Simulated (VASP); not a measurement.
# LuHg (Fm-3m) in VASP: single point with r2SCAN

Aim: the single point of LuHg with r2SCAN.

Everything below comes from runs of VASP 6.6.1. Logs are shortened: lines on timing, memory, paths and dates and some standing lists are left out, and cuts for length are marked.

## Step 1: The cell of the first run

It takes space group Fm-3m (No. 225, cubic). The conventional cell has a = 6.095 Å, b = 6.095 Å, c = 6.095 Å, α = 90.00°, β = 90.00°, γ = 90.00°. Hg (site symmetry m-3m) has 6 Lu at 3.05 Å within 4.0 Å. Lu (site symmetry m-3m) has 6 Hg at 3.05 Å within 4.0 Å.

## Step 2: Single point, r2SCAN

Contents of POSCAR:

```
LuHg
1.0
    0.0000000000      3.0475270000      3.0475270000
    3.0475270000      0.0000000000      3.0475270000
    3.0475270000      3.0475270000      0.0000000000
Hg Lu
1 1
Direct
    0.0000000000      0.0000000000      0.0000000000
    0.5000000000      0.5000000000      0.5000000000
```

Contents of INCAR.step1:

```
  PREC = Accurate
  ENCUT = 660
  ISMEAR = -1
  SIGMA = 0.1
  LREAL = False
  LASPH = True
  NELM = 120
  NBANDS = 26
  GGA = PE
  ALGO = Normal
  EDIFF = 1E-5
  LWAVE = True
  LCHARG = False
  GGA_COMPAT = False
```

Contents of INCAR.step2:

```
  PREC = Accurate
  ENCUT = 660
  EDIFF = 1E-6
  ISMEAR = -1
  SIGMA = 0.1
  LREAL = False
  LASPH = True
  NELM = 120
  ALGO = Normal
  ISIF = 2
  LWAVE = False
  LCHARG = False
  METAGGA = R2SCAN
  LMIXTAU = True
  NBANDS = 26
  ISTART = 1
  GGA_COMPAT = False
```

Contents of KPOINTS:

```
Automatic mesh
0
Gamma
  10 10 10
```

Potentials or basis: VASP PAW PBE potentials, release 64 (Hg, Lu).

Started as:

```console
$ cat potpaw_PBE.64/Hg/POTCAR potpaw_PBE.64/Lu/POTCAR > POTCAR
$ cp INCAR.step1 INCAR
$ mpirun -np 1 vasp_std > vasp.out
$ cp INCAR.step2 INCAR
$ mpirun -np 1 vasp_std > vasp.out
```

OUTCAR:

```text
PREC = Accurate
   ENCUT = 660
   EDIFF = 1E-6
   ISMEAR = -1
   LREAL = False
   LASPH = True
   NELM = 120
   ISIF = 2
   METAGGA = R2SCAN
   ISTART = 1

 ion  position               nearest neighbor table
   1  0.000  0.000  0.000-   2 3.05   2 3.05   2 3.05   2 3.05   2 3.05   2 3.05
   2  0.500  0.500  0.500-   1 3.05   1 3.05   1 3.05   1 3.05   1 3.05   1 3.05

  LATTYP: Found a face centered cubic cell.
 ALAT       =     6.0950540000

  Lattice vectors:

 A1 = (   0.0000000000,   3.0475270000,   3.0475270000)
 A2 = (   3.0475270000,   0.0000000000,   3.0475270000)
 A3 = (   3.0475270000,   3.0475270000,   0.0000000000)

Analysis of symmetry for initial positions (statically):
=====================================================================
 Subroutine PRICEL returns:
 Original cell was already a primitive cell.

 Routine SETGRP: Setting up the symmetry group for a
 face centered cubic supercell.

 Subroutine GETGRP returns: Found 48 space group operations
 (whereof 48 operations were pure point group operations)
 out of a pool of 48 trial point group operations.

The static configuration has the point symmetry O_h .

Analysis of symmetry for dynamics (positions and initial velocities):
=====================================================================
 Subroutine PRICEL returns:
 Original cell was already a primitive cell.

 Routine SETGRP: Setting up the symmetry group for a
 face centered cubic supercell.

 Subroutine GETGRP returns: Found 48 space group operations
 (whereof 48 operations were pure point group operations)
 out of a pool of 48 trial point group operations.

The dynamic configuration has the point symmetry O_h .

 Subroutine INISYM returns: Found 48 space group operations
 (whereof 48 operations are pure point group operations),
 and found     1 'primitive' translations

----------------------------------------------------------------------------------------

                                     Primitive cell

  volume of cell :      56.6073

  direct lattice vectors                    reciprocal lattice vectors
     0.000000000  3.047527000  3.047527000    -0.164067455  0.164067455  0.164067455
     3.047527000  0.000000000  3.047527000     0.164067455 -0.164067455  0.164067455
     3.047527000  3.047527000  0.000000000     0.164067455  0.164067455 -0.164067455

  length of vectors
     4.309854015  4.309854015  4.309854015     0.284173169  0.284173169  0.284173169

  position of ions in fractional coordinates (direct lattice)
     0.000000000  0.000000000  0.000000000
     0.500000000  0.500000000  0.500000000

  ion indices of the primitive-cell ions
   primitive index   ion index
                 1           1
                 2           2

----------------------------------------------------------------------------------------

 KPOINTS: Automatic mesh

Automatic generation of k-mesh.
 Grid dimensions read from file:
 generate k-points for:   10   10   10

 Generating k-lattice:

  Cartesian coordinates                     Fractional coordinates (reciprocal lattice)
    -0.016406746  0.016406746  0.016406746     0.100000000  0.000000000  0.000000000
     0.016406746 -0.016406746  0.016406746     0.000000000  0.100000000  0.000000000
     0.016406746  0.016406746 -0.016406746     0.000000000  0.000000000  0.100000000

  Length of vectors
     0.028417317  0.028417317  0.028417317

  Shift w.r.t. Gamma in fractional coordinates (k-lattice)
     0.000000000  0.000000000  0.000000000

 Subroutine IBZKPT returns following result:
 ===========================================

 Found     47 irreducible k-points:

 Following reciprocal coordinates:
            Coordinates               Weight
  0.000000  0.000000  0.000000      1.000000
  0.100000  0.000000  0.000000      8.000000
  0.200000  0.000000  0.000000      8.000000
  0.300000  0.000000  0.000000      8.000000
  0.400000  0.000000  0.000000      8.000000
  0.500000  0.000000  0.000000      4.000000
[... 16 lines left out ...]
  0.300000  0.300000  0.000000      6.000000
  0.400000  0.300000  0.000000     24.000000
 [... further k-points ...]
   k-points           NKPTS =     47   k-points in BZ     NKDIM =     47   number of bands    NBANDS=     26
   number of dos      NEDOS =    301   number of ions     NIONS =      2
   total plane-waves  NPLWV =  46656
   dimension x,y,z NGX =    36 NGY =   36 NGZ =   36
   dimension x,y,z NGXF=    72 NGYF=   72 NGZF=   72
   ions per type =               1   1
   NGX,Y,Z   is equivalent  to a cutoff of  13.89, 13.89, 13.89 a.u.
   NGXF,Y,Z  is equivalent  to a cutoff of  27.77, 27.77, 27.77 a.u.
 SYSTEM =  unknown system
   PREC   = accura    normal or accurate (medium, high low for compatibility)
   ISTART =      1    job   : 0-new  1-cont  2-samecut
   ICHARG =      0    charge: 1-file 2-atom 10-const
   ISPIN  =      1    spin polarized calculation?
   LNONCOLLINEAR =      F non collinear calculations
   LSORBIT =      F    spin-orbit coupling
   LASPH  =      T    aspherical Exc in radial PAW
   ENCUT  =  660.0 eV  48.51 Ry    6.96 a.u.   9.03  9.03  9.03*2*pi/ulx,y,z
   NELM   =    120;   NELMIN=  2; NELMDL=  0     # of ELM steps
   EDIFF  = 0.1E-05   stopping-criterion for ELM
   LREAL  =      F    real-space projection
   EDIFFG = 0.1E-04   stopping-criterion for IOM
   NSW    =      0    number of steps for IOM
   IBRION =     -1    ionic relax: 0-MD 1-quasi-New 2-CG
   NFREE  =      0    steps in history (QN), initial steepest desc. (CG)
   ISIF   =      2    stress and relaxation
   ISYM   =      2    0-nonsym 1-usesym 2-fastsym
   POTIM  = 0.5000    time-step for ionic-motion
   TEBEG  =    0.0;   TEEND  =   0.0 temperature during run
   PSTRESS=    0.0 pullay stress
   NELECT =      37.0000    total number of electrons
   NUPDOWN=      -1.0000    fix difference up-down
   EMIN   =  10.00;   EMAX   =-10.00  energy-range for DOS
   EFERMI =   0.00;   METHOD = LEGACY
   ISMEAR =    -1;   SIGMA  =   0.10  broadening in eV -4-tet -1-fermi 0-gaus
   EFERMI_NEDOS =   21; number of points for ismear=-14 and -15
   IALGO  =     38    algorithm
   IMIX   =      4    mixing-type and parameters
     AMIX     =   0.40;   BMIX     =  1.00
     AMIX_MAG =   1.60;   BMIX_MAG =  1.00
  volume/ion in A,a.u.               =      28.30       191.00
  Fermi-wavevector in a.u.,A,eV,Ry     =   1.420751  2.684829 27.463798  2.018532
  Thomas-Fermi vector in A             =   2.541633
   LORBIT       =      0    0 simple, 1 ext, 2 COOP (PROOUT), +10 PAW based schemes
   METAGGA = R2SCAN    functional components
   LHFCALC =     F    Hartree Fock is set to
   AEXX    =    0.0000 exact exchange contribution
   IVDW    =     0    specifies the selected vdW correction
   LEPSILON=     F    determine dielectric tensor
   LRPA    =     F    only Hartree local field effects (RPA)
 non-spin polarized calculation
  energy-cutoff  :      660.00
  volume of cell :       56.61
 maximum number of plane-waves:      2200
   NGX = 19   NGY = 19   NGZ = 19

 number of electron      36.9999993 magnetization

 Free energy of the ion-electron system (eV)
  ---------------------------------------------------
  ext. energy  EPLUGINS =         0.00000000
  ---------------------------------------------------
  free energy    TOTEN  =       -87.93947090 eV

  energy without entropy =      -87.88215367  energy(sigma->0) =      -87.91081229

 E-fermi :   2.4666     XC(G=0): -11.2047

 val. band max:        2.4314703461   @ k =   0.5000   0.1000   0.0000
 cond. band min:       2.5076617034   @ k =  -0.4000   0.1000   0.0000
 fundamental gap:      0.0761913574
 Fermi energy:         2.4666019669

 k-point     1 :       0.0000    0.0000    0.0000
  band No.  band energies     occupation
      1     -56.5593      2.00000
      2     -26.5063      2.00000
      3     -26.5063      2.00000
      4     -26.5063      2.00000
      5      -5.8239      2.00000
      6      -5.8048      2.00000
[... 18 lines left out ...]
     25       7.6938      0.00000
     26       9.6898      0.00000

 k-point     2 :       0.1000    0.0000    0.0000
  band No.  band energies     occupation
      1     -56.5592      2.00000
      2     -26.5113      2.00000
      3     -26.5074      2.00000
      4     -26.5074      2.00000
      5      -5.7841      2.00000
      6      -5.7841      2.00000
[... 18 lines left out ...]
     25       8.4815      0.00000
     26      10.0276      0.00000

 k-point     3 :       0.2000    0.0000    0.0000
  band No.  band energies     occupation
      1     -56.5589      2.00000
      2     -26.5246      2.00000
      3     -26.5104      2.00000
      4     -26.5104      2.00000
      5      -5.7312      2.00000
      6      -5.7312      2.00000
[... 18 lines left out ...]
     25       9.7929      0.00000
     26      10.5465      0.00000

 k-point     4 :       0.3000    0.0000    0.0000
  band No.  band energies     occupation
      1     -56.5585      2.00000
      2     -26.5409      2.00000
      3     -26.5141      2.00000
      4     -26.5141      2.00000
      5      -5.6690      2.00000
      6      -5.6690      2.00000
[... 18 lines left out ...]
     25      10.9474      0.00000
     26      10.9474      0.00000
[... 496 lines left out ...]
      1     -56.5584      2.00000
      2     -26.5398      2.00000
      3     -26.5198      2.00000
      4     -26.5151      2.00000
      5      -5.7413      2.00000
      6      -5.6135      2.00000
[... 18 lines left out ...]
     25      10.2186      0.00000
     26      11.8562      0.00000

 k-point    23 :       0.3000    0.3000    0.0000
  band No.  band energies     occupation
      1     -56.5583      2.00000
      2     -26.5399      2.00000
      3     -26.5181      2.00000
      4     -26.5181      2.00000
      5      -5.7971      2.00000
      6      -5.7173      2.00000
[... 18 lines left out ...]
     25       8.5349      0.00000
     26       9.1636      0.00000

 k-point    24 :       0.4000    0.3000    0.0000
  band No.  band energies     occupation
      1     -56.5581      2.00000
      2     -26.5448      2.00000
      3     -26.5221      2.00000
      4     -26.5206      2.00000
      5      -5.7992      2.00000
      6      -5.7170      2.00000
[... 18 lines left out ...]
     25       8.4322      0.00000
     26       9.4913      0.00000

 [... further k-points ...]

------------------------ aborting loop because EDIFF is reached ----------------------------------------

  FORCE on cell =-STRESS in cart. coord.  units (eV):
  Direction    XX          YY          ZZ          XY          YZ          ZX
  --------------------------------------------------------------------------------------
  -------------------------------------------------------------------------------------
  Total       -1.0101682     -1.0101682     -1.0101682     -0.0000000     -0.0000000      0.0000000
  in kB      -28.5911478    -28.5911478    -28.5911478     -0.0000000     -0.0000000      0.0000000
  external PRESSURE =     -28.5911478 kB  Pullay stress =       0.0000000 kB

 VOLUME and BASIS-vectors are now :
 -----------------------------------------------------------------------------
  energy-cutoff  :      660.00
  volume of cell :       56.61
      direct lattice vectors                 reciprocal lattice vectors
     0.000000000  3.047527000  3.047527000    -0.164067455  0.164067455  0.164067455
     3.047527000  0.000000000  3.047527000     0.164067455 -0.164067455  0.164067455
     3.047527000  3.047527000  0.000000000     0.164067455  0.164067455 -0.164067455

 POSITION                                       TOTAL-FORCE (eV/Angst)
 -----------------------------------------------------------------------------------
      0.00000      0.00000      0.00000         0.000000      0.000000      0.000000
      3.04753      3.04753      3.04753        -0.000000     -0.000000     -0.000000
 -----------------------------------------------------------------------------------
    total drift:                                0.000000      0.000000      0.000000

  FREE ENERGIE OF THE ION-ELECTRON SYSTEM (eV)
  ---------------------------------------------------
  free  energy   TOTEN  =       -87.9394709041 eV

  energy  without entropy=      -87.8821536741  energy(sigma->0) =      -87.91081229
```

Wall time 6.1 min (1 thread of Intel Xeon (Emerald Rapids), shared host); peak memory 0.3 GiB.

What came out:

```
Free energy            : -87.9395 eV
Pressure               : -2.9 GPa
Band gap on the k mesh : zero (an odd number of electrons rules out a gap without spin polarisation)
```

Levels at points of the mesh, in eV from the Fermi level:
| k point | band 16 | band 17 | band 18 | band 19 | band 20 | band 21 |
| --- | --- | --- | --- | --- | --- | --- |
| (0.00, 0.00, 0.00) | -6.13 | -6.13 | 2.25 | 2.25 | 2.25 | 3.51 |
| (0.50, 0.00, 0.00) | -6.10 | -5.11 | -3.57 | 0.09 | 0.09 | 3.36 |
| (0.50, 0.50, 0.00) | -6.14 | -5.61 | -1.70 | 0.89 | 1.94 | 1.94 |

Caveat: the PAW data sets were made with another functional, which shifts forces and pressure a little; spin-orbit coupling is left out, which moves the levels of the heavy elements.

The gap in the log of VASP goes by the Fermi energy; the results here count the filled bands.